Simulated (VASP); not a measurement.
A 63-atom supercell of BN (zinc blende) holds N vacancy in charge state -2. Its energy is computed twice, with the total moment held at 1 and at 3 μB, each at its own fixed geometry from PBE. Method: HSE06 screened hybrid, VASP's PBE PAW potentials (set 64) (plane waves; VASP 6.6.1). Settings: PREC = Normal, LREAL = Auto, ISYM = 0, NELECT = 253.0, EDIFF = 1E-5, 400 eV cut-off, 1×1×1 Γ-centred mesh, Gaussian smearing of 0.050 eV, potentials B N.

The cell is charged, with a uniform compensating background. The supercell is sampled at Γ alone, which is coarse: total energies, pressure and levels can be off, energies of defects by several tenths of an eV.

**Question.** Which spin state lies lower, and by how much?

**Answer.** The state with 1 μB lies lower, by 1.57 eV.

The cell is a supercell with a defect, built from BN (zinc blende). The cell's shape and the atoms' positions come from PBE relaxations; nothing was relaxed under HSE06.
